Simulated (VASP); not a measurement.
Given:

```xyz
2
Lattice="1.6050 -2.7799 0.0000 1.6050 2.7799 0.0000 0.0000 0.0000 5.2100" Properties=species:S:1:pos:R:3 pbc="T T T"
Mg     1.6050     0.9266     1.3025
Mg     1.6050    -0.9266     3.9075
```

Computed with LDA (Ceperley-Alder, Perdew-Zunger), VASP's LDA PAW potentials (set 64) (plane waves; VASP 6.6.1). Numerical set-up: 520 eV cut-off, 12×12×7 Γ-centred mesh, first-order Methfessel-Paxton smearing of 0.10 eV, potentials Mg.

Energy and stress use the plane-wave basis of the starting cell.

### Question
The ions, cell shape and volume are relaxed. What does this cell relax into?

### Answer

```xyz
2
Lattice="1.5720 -2.7227 0.0000 1.5720 2.7227 0.0000 0.0000 0.0000 5.0053" Properties=species:S:1:pos:R:3 pbc="T T T"
Mg     1.5720     0.9076     1.2513
Mg     1.5720    -0.9076     3.7540
```
Space group P6_3/mmc (194), at a tolerance of 0.03 Å.

### Question
How do energy and volume change from the first to the last step?

### Answer
The energy (σ→0) changes by -18.7 meV/atom and the volume by -7.8 %, in 9 ionic steps.

| step | E(σ→0) (eV) | max force (eV/Å) | pressure (GPa) | volume (Å³) |
|---|---|---|---|---|
| 1 | -3.5856 | 0.000 | -2.85 | 46.49 |
| 2 | -3.6196 | 0.000 | -0.86 | 43.76 |
| 3 | -3.6226 | 0.000 | 0.02 | 42.80 |
| 4 | -3.6226 | 0.000 | 0.09 | 42.73 |
| 5 | -3.6229 | 0.000 | 0.09 | 42.75 |
| 6 | -3.6231 | 0.000 | 0.08 | 42.76 |
| 7 | -3.6231 | 0.000 | 0.07 | 42.77 |
| 8 | -3.6231 | 0.000 | 0.07 | 42.77 |
| 9 | -3.6231 | 0.000 | 0.00 | 42.85 |

The crystal is elemental Mg in the hcp structure. This run relaxes it. The ratio c/a is soft in Mg and sensitive to the k-mesh and smearing. Only one mesh was run, so the stronger shrinkage along c shouldn't be read as a property of LDA or of Mg. Symmetry was kept, so distortions that lower it aren't found.
